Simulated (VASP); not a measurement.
# GdP (Fm-3m) in VASP: single point with PBEsol

Aim: the single point of GdP with PBEsol.

Everything below comes from runs of VASP 6.6.1. Logs are shortened: lines on timing, memory, paths and dates and some standing lists are left out, and cuts for length are marked.

## (1) The cell of the first run

The structure is cubic, space group Fm-3m (No. 225). Conventional cell: a = 5.796 Å, b = 5.796 Å, c = 5.796 Å, α = 90.00°, β = 90.00°, γ = 90.00°. Gd (site symmetry m-3m) has 6 P at 2.90 Å within 3.8 Å. Within 3.8 Å of P (site symmetry m-3m) lie 6 Gd at 2.90 Å.

## (2) Single point, PBEsol, collinear spin, ferromagnetic start

INCAR reads:

```
SYSTEM = GdP
PREC = Accurate
ENCUT = 520
EDIFF = 1E-6
ISMEAR = 0
SIGMA = 0.05
LREAL = .False.
LASPH = .True.
NELM = 150
ALGO = Normal
ISIF = 2
LWAVE = .False.
LCHARG = .False.
ISPIN = 2
MAGMOM = 7 0
LORBIT = 11
LMAXMIX = 6
GGA = PS
NBANDS = 22
```

KPOINTS reads:

```
regular mesh
0
Gamma
  10 10 10
  0 0 0
```

POSCAR reads:

```
GdP
1.0
    0.0000000000      2.8980000000      2.8980000000
    2.8980000000      0.0000000000      2.8980000000
    2.8980000000      2.8980000000      0.0000000000
Gd P
1 1
Direct
    0.5000000000      0.5000000000      0.5000000000
    0.0000000000      0.0000000000      0.0000000000
```

Potentials or basis: VASP PAW PBE potentials, release 64 (Gd, P).

Started as:

```bash
cat potpaw_PBE.64/Gd/POTCAR potpaw_PBE.64/P/POTCAR > POTCAR
mpirun -np 1 vasp_std > vasp.out
```

OUTCAR:

```text
SYSTEM = GdP
   PREC = Accurate
   ENCUT = 520
   EDIFF = 1E-6
   ISMEAR = 0
   LREAL = .False.
   LASPH = .True.
   NELM = 150
   ISIF = 2
   ISPIN = 2
   LORBIT = 11
   GGA = PS

 ion  position               nearest neighbor table
   1  0.500  0.500  0.500-   2 2.90   2 2.90   2 2.90   2 2.90   2 2.90   2 2.90
   2  0.000  0.000  0.000-   1 2.90   1 2.90   1 2.90   1 2.90   1 2.90   1 2.90

  LATTYP: Found a face centered cubic cell.
 ALAT       =     5.7960000000

  Lattice vectors:

 A1 = (   0.0000000000,   2.8980000000,   2.8980000000)
 A2 = (   2.8980000000,   0.0000000000,   2.8980000000)
 A3 = (   2.8980000000,   2.8980000000,   0.0000000000)

Analysis of symmetry for initial positions (statically):
=====================================================================
 Subroutine PRICEL returns:
 Original cell was already a primitive cell.

 Routine SETGRP: Setting up the symmetry group for a
 face centered cubic supercell.

 Subroutine GETGRP returns: Found 48 space group operations
 (whereof 48 operations were pure point group operations)
 out of a pool of 48 trial point group operations.

The static configuration has the point symmetry O_h .

Analysis of symmetry for dynamics (positions and initial velocities):
=====================================================================
 Subroutine PRICEL returns:
 Original cell was already a primitive cell.

 Routine SETGRP: Setting up the symmetry group for a
 face centered cubic supercell.

 Subroutine GETGRP returns: Found 48 space group operations
 (whereof 48 operations were pure point group operations)
 out of a pool of 48 trial point group operations.

The dynamic configuration has the point symmetry O_h .

Analysis of structural, dynamic, and magnetic symmetry:
=====================================================================
 Subroutine PRICEL returns:
 Original cell was already a primitive cell.

 Routine SETGRP: Setting up the symmetry group for a
 face centered cubic supercell.

 Subroutine GETGRP returns: Found 48 space group operations
 (whereof 48 operations were pure point group operations)
 out of a pool of 48 trial point group operations.

The overall configuration has the point symmetry O_h .

 Subroutine INISYM returns: Found 48 space group operations
 (whereof 48 operations are pure point group operations),
 and found     1 'primitive' translations

----------------------------------------------------------------------------------------

                                     Primitive cell

  volume of cell :      48.6771

  direct lattice vectors                    reciprocal lattice vectors
     0.000000000  2.898000000  2.898000000    -0.172532781  0.172532781  0.172532781
     2.898000000  0.000000000  2.898000000     0.172532781 -0.172532781  0.172532781
     2.898000000  2.898000000  0.000000000     0.172532781  0.172532781 -0.172532781

  length of vectors
     4.098390904  4.098390904  4.098390904     0.298835543  0.298835543  0.298835543

  position of ions in fractional coordinates (direct lattice)
     0.500000000  0.500000000  0.500000000
     0.000000000  0.000000000  0.000000000

  ion indices of the primitive-cell ions
   primitive index   ion index
                 1           1
                 2           2

----------------------------------------------------------------------------------------

 KPOINTS: regular mesh

Automatic generation of k-mesh.
 Grid dimensions read from file:
 generate k-points for:   10   10   10

 Generating k-lattice:

  Cartesian coordinates                     Fractional coordinates (reciprocal lattice)
    -0.017253278  0.017253278  0.017253278     0.100000000  0.000000000  0.000000000
     0.017253278 -0.017253278  0.017253278     0.000000000  0.100000000  0.000000000
     0.017253278  0.017253278 -0.017253278     0.000000000  0.000000000  0.100000000

  Length of vectors
     0.029883554  0.029883554  0.029883554

  Shift w.r.t. Gamma in fractional coordinates (k-lattice)
     0.000000000  0.000000000  0.000000000

 Subroutine IBZKPT returns following result:
 ===========================================

 Found     47 irreducible k-points:

 Following reciprocal coordinates:
            Coordinates               Weight
  0.000000  0.000000  0.000000      1.000000
  0.100000  0.000000  0.000000      8.000000
  0.200000  0.000000  0.000000      8.000000
  0.300000  0.000000  0.000000      8.000000
  0.400000  0.000000  0.000000      8.000000
  0.500000  0.000000  0.000000      4.000000
[... 16 lines left out ...]
  0.300000  0.300000  0.000000      6.000000
  0.400000  0.300000  0.000000     24.000000
 [... further k-points ...]
   k-points           NKPTS =     47   k-points in BZ     NKDIM =     47   number of bands    NBANDS=     22
   number of dos      NEDOS =    301   number of ions     NIONS =      2
   total plane-waves  NPLWV =  27000
   dimension x,y,z NGX =    30 NGY =   30 NGZ =   30
   dimension x,y,z NGXF=    60 NGYF=   60 NGZF=   60
   ions per type =               1   1
   NGX,Y,Z   is equivalent  to a cutoff of  12.17, 12.17, 12.17 a.u.
   NGXF,Y,Z  is equivalent  to a cutoff of  24.34, 24.34, 24.34 a.u.
 SYSTEM =  GdP
   PREC   = accura    normal or accurate (medium, high low for compatibility)
   ISTART =      0    job   : 0-new  1-cont  2-samecut
   ICHARG =      2    charge: 1-file 2-atom 10-const
   ISPIN  =      2    spin polarized calculation?
   LNONCOLLINEAR =      F non collinear calculations
   LSORBIT =      F    spin-orbit coupling
   LASPH  =      T    aspherical Exc in radial PAW
   ENCUT  =  520.0 eV  38.22 Ry    6.18 a.u.   7.62  7.62  7.62*2*pi/ulx,y,z
   NELM   =    150;   NELMIN=  2; NELMDL= -5     # of ELM steps
   EDIFF  = 0.1E-05   stopping-criterion for ELM
   LREAL  =      F    real-space projection
   EDIFFG = 0.1E-04   stopping-criterion for IOM
   NSW    =      0    number of steps for IOM
   IBRION =     -1    ionic relax: 0-MD 1-quasi-New 2-CG
   NFREE  =      0    steps in history (QN), initial steepest desc. (CG)
   ISIF   =      2    stress and relaxation
   ISYM   =      2    0-nonsym 1-usesym 2-fastsym
   POTIM  = 0.5000    time-step for ionic-motion
   TEBEG  =    0.0;   TEEND  =   0.0 temperature during run
   PSTRESS=    0.0 pullay stress
   NELECT =      23.0000    total number of electrons
   NUPDOWN=      -1.0000    fix difference up-down
   EMIN   =  10.00;   EMAX   =-10.00  energy-range for DOS
   EFERMI =   0.00;   METHOD = LEGACY
   ISMEAR =     0;   SIGMA  =   0.05  broadening in eV -4-tet -1-fermi 0-gaus
   EFERMI_NEDOS =   21; number of points for ismear=-14 and -15
   IALGO  =     38    algorithm
   IMIX   =      4    mixing-type and parameters
     AMIX     =   0.40;   BMIX     =  1.00
     AMIX_MAG =   1.60;   BMIX_MAG =  1.00
  volume/ion in A,a.u.               =      24.34       164.24
  Fermi-wavevector in a.u.,A,eV,Ry     =   1.275095  2.409579 22.121252  1.625866
  Thomas-Fermi vector in A             =   2.407826
   LORBIT       =     11    0 simple, 1 ext, 2 COOP (PROOUT), +10 PAW based schemes
   GGA     = PS    functional components
   LHFCALC =     F    Hartree Fock is set to
   AEXX    =    0.0000 exact exchange contribution
   IVDW    =     0    specifies the selected vdW correction
   LEPSILON=     F    determine dielectric tensor
   LRPA    =     F    only Hartree local field effects (RPA)
 spin polarized calculation
 Gauss-broadening in eV      SIGMA  =   0.05
  energy-cutoff  :      520.00
  volume of cell :       48.68
 maximum number of plane-waves:      1363
   NGX = 15   NGY = 15   NGZ = 15

 number of electron      22.9999991 magnetization       6.9857911

 Free energy of the ion-electron system (eV)
  ---------------------------------------------------
  ext. energy  EPLUGINS =         0.00000000
  ---------------------------------------------------
  free energy    TOTEN  =       -21.01088625 eV

  energy without entropy =      -21.01058254  energy(sigma->0) =      -21.01073440

 E-fermi :   3.7560     XC(G=0): -10.3580

 val. band max:        3.7519429617   @ k =   0.1000   0.0000   0.0000
 cond. band min:       3.8928273118   @ k =   0.1000   0.1000   0.0000
 fundamental gap:      0.1408843501
 Fermi energy:         3.7560160642

 spin component 1

 k-point     1 :       0.0000    0.0000    0.0000
  band No.  band energies     occupation
      1     -40.8661      1.00000
      2     -18.1464      1.00000
      3     -18.1464      1.00000
      4     -18.1464      1.00000
      5      -6.3754      1.00000
      6      -0.5271      1.00000
[... 14 lines left out ...]
     21       7.5209      0.00000
     22      11.9514      0.00000

 k-point     2 :       0.1000    0.0000    0.0000
  band No.  band energies     occupation
      1     -40.8650      1.00000
      2     -18.1720      1.00000
      3     -18.1489      1.00000
      4     -18.1489      1.00000
      5      -6.2544      1.00000
      6      -0.5312      1.00000
[... 14 lines left out ...]
     21       8.1553      0.00000
     22      12.3462      0.00000

 k-point     3 :       0.2000    0.0000    0.0000
  band No.  band energies     occupation
      1     -40.8621      1.00000
      2     -18.2383      1.00000
      3     -18.1554      1.00000
      4     -18.1554      1.00000
      5      -5.9182      1.00000
      6      -0.5404      1.00000
[... 14 lines left out ...]
     21       9.4055      0.00000
     22      13.1003      0.00000
[... 476 lines left out ...]
 k-point    23 :       0.3000    0.3000    0.0000
  band No.  band energies     occupation
      1     -40.8559      1.00000
      2     -18.2953      1.00000
      3     -18.2021      1.00000
      4     -18.2021      1.00000
      5      -5.5319      1.00000
      6      -0.4946      1.00000
[... 14 lines left out ...]
     21      11.5494      0.00000
     22      13.3367      0.00000

 k-point    24 :       0.4000    0.3000    0.0000
  band No.  band energies     occupation
      1     -40.8536      1.00000
      2     -18.3254      1.00000
      3     -18.2184      1.00000
      4     -18.2111      1.00000
      5      -5.3959      1.00000
      6      -0.4965      1.00000
[... 14 lines left out ...]
     21      10.3177      0.00000
     22      13.0188      0.00000

 [... further k-points ...]

 spin component 2

 k-point     1 :       0.0000    0.0000    0.0000
  band No.  band energies     occupation
      1     -37.7575      1.00000
      2     -15.9255      1.00000
      3     -15.9255      1.00000
      4     -15.9255      1.00000
      5      -6.3308      1.00000
      6       3.4654      1.00000
[... 14 lines left out ...]
     21       7.8331      0.00000
     22      12.3580      0.00000

 k-point     2 :       0.1000    0.0000    0.0000
  band No.  band energies     occupation
      1     -37.7559      1.00000
      2     -15.9623      1.00000
      3     -15.9286      1.00000
      4     -15.9286      1.00000
      5      -6.2022      1.00000
      6       3.0211      1.00000
[... 14 lines left out ...]
     21       8.4488      0.00000
     22      12.7767      0.00000

 k-point     3 :       0.2000    0.0000    0.0000
  band No.  band energies     occupation
      1     -37.7518      1.00000
      2     -16.0566      1.00000
      3     -15.9368      1.00000
      4     -15.9368      1.00000
      5      -5.8484      1.00000
      6       2.0034      1.00000
[... 14 lines left out ...]
     21       9.6852      0.00000
     22      13.7093      0.00000
[... 476 lines left out ...]
 k-point    23 :       0.3000    0.3000    0.0000
  band No.  band energies     occupation
      1     -37.7432      1.00000
      2     -16.1318      1.00000
      3     -16.0000      1.00000
      4     -16.0000      1.00000
      5      -5.4902      1.00000
      6       1.1088      1.00000
[... 14 lines left out ...]
     21      12.2801      0.00000
     22      13.8095      0.00000

 k-point    24 :       0.4000    0.3000    0.0000
  band No.  band energies     occupation
      1     -37.7399      1.00000
      2     -16.1716      1.00000
      3     -16.0221      1.00000
      4     -16.0118      1.00000
      5      -5.3708      1.00000
      6       1.1465      1.00000
[... 14 lines left out ...]
     21      11.0749      0.00000
     22      13.4467      0.00000

 [... further k-points ...]
[... 5 lines left out ...]
  --------------------------------------------------------------------------------------
  -------------------------------------------------------------------------------------
  Total       -1.6633817     -1.6633817     -1.6633817      0.0000000      0.0000000      0.0000000
  in kB      -54.7491469    -54.7491469    -54.7491469      0.0000000      0.0000000      0.0000000
  external PRESSURE =     -54.7491469 kB  Pullay stress =       0.0000000 kB

 VOLUME and BASIS-vectors are now :
 -----------------------------------------------------------------------------
  energy-cutoff  :      520.00
  volume of cell :       48.68
      direct lattice vectors                 reciprocal lattice vectors
     0.000000000  2.898000000  2.898000000    -0.172532781  0.172532781  0.172532781
     2.898000000  0.000000000  2.898000000     0.172532781 -0.172532781  0.172532781
     2.898000000  2.898000000  0.000000000     0.172532781  0.172532781 -0.172532781

 POSITION                                       TOTAL-FORCE (eV/Angst)
 -----------------------------------------------------------------------------------
      2.89800      2.89800      2.89800        -0.000000     -0.000000     -0.000000
      0.00000      0.00000      0.00000         0.000000      0.000000      0.000000
 -----------------------------------------------------------------------------------
    total drift:                                0.000000     -0.000000      0.000000

  FREE ENERGIE OF THE ION-ELECTRON SYSTEM (eV)
  ---------------------------------------------------
  free  energy   TOTEN  =       -21.0108862515 eV

  energy  without entropy=      -21.0105825448  energy(sigma->0) =      -21.01073440

 total charge

# of ion       s       p       d       f       tot
--------------------------------------------------
    1        2.024   5.604   0.502   6.999  15.129
    2        1.026   1.505   0.000   0.000   2.531
--------------------------------------------------
tot          3.050   7.110   0.502   6.999  17.661

 magnetization (x)

# of ion       s       p       d       f       tot
--------------------------------------------------
    1       -0.005  -0.075   0.073   6.807   6.800
    2       -0.008  -0.048   0.000   0.000  -0.056
--------------------------------------------------
tot         -0.012  -0.123   0.073   6.807   6.744
```

Run time: 2.3 min. Hardware: 1 thread of Intel Xeon Platinum 8559C (Emerald Rapids), shared host; peak memory 0.25 GiB.

Results:

| Item | Value |
| --- | --- |
| Free energy | -21.0109 eV |
| Pressure | -5.5 GPa |
| Band gap on the k mesh | zero (filled and empty bands overlap) |
| Net moment | 6.99 μB per cell |
| Site moments | Gd +6.80; P -0.06 μB |
| Valence electrons inside the program's atomic spheres | Gd 15.13; P 2.53 |

Caveat: the cell stands under tension; the PAW data sets were made with another functional, which shifts forces and pressure a little; spin-orbit coupling is left out, which moves the levels of the heavy elements; a cell with one magnetic atom can't hold antiferromagnetic order, which such compounds often take; semilocal functionals describe open f shells poorly, which spoils levels, moments and volumes.
